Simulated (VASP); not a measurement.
Method: RPBE GGA, VASP's PBE PAW potentials (set 64) (plane waves; VASP).

VASP ran on this input.

**KPOINTS**
```
Automatic mesh
0
Gamma
9 9 9
0 0 0
```

**POSCAR**
```
Be2C
1
    0.0000000000     2.1577740664     2.1577740664
    2.1577740664     0.0000000000     2.1577740664
    2.1577740664     2.1577740664     0.0000000000
Be C
2 1
Direct
  0.2500000000   0.2500000000   0.2500000000
  0.7500000000   0.7500000000   0.7500000000
  1.0000000000   1.0000000000   1.0000000000
```

**INCAR**
```
! general
SYSTEM  =  Be2C
PREC    =  Accurate
ENCUT   =  520
LREAL   =  .False.
LASPH   =  .True.

! electronic loop
EDIFF   =  1E-7
NELM    =  100
ALGO    =  Normal

! smearing
ISMEAR  =  0
SIGMA   =  0.05

! functional
GGA     =  RP

! ions
ISIF    =  2

! output
LWAVE   =  .False.
LCHARG  =  .False.
```

POTCAR, in this order: Be C (PBE.64 set). Program: vasp_std.

**Question.** Predict the energy per atom (σ→0), pressure.

**Answer.** 
```json
{
  "energy per atom (σ→0)": "-5.480 eV/atom",
  "pressure": "6.36 GPa"
}
```

OSZICAR:
```
...
DAV:   7    -0.164429968225E+02    0.51347E-01   -0.18007E-01   848   0.349E+00    0.132E+00
DAV:   8    -0.164393856310E+02    0.36112E-02   -0.95190E-03   576   0.158E+00    0.163E-01
DAV:   9    -0.164394495249E+02   -0.63894E-04   -0.48786E-05   888   0.688E-02    0.130E-01
DAV:  10    -0.164395423777E+02   -0.92853E-04   -0.22189E-04   616   0.127E-01    0.174E-02
DAV:  11    -0.164395361580E+02    0.62197E-05   -0.40633E-05   672   0.376E-02    0.287E-03
DAV:  12    -0.164395364508E+02   -0.29279E-06   -0.12637E-06   600   0.120E-02    0.141E-03
DAV:  13    -0.164395365224E+02   -0.71523E-07   -0.34255E-08   712   0.193E-03
   1 F= -.16439537E+02 E0= -.16439537E+02  d E =-.568129E-12
```

The compound is Be2C in the antifluorite structure. This cell is one point of a volume scan, at 0.97 of the reference volume.
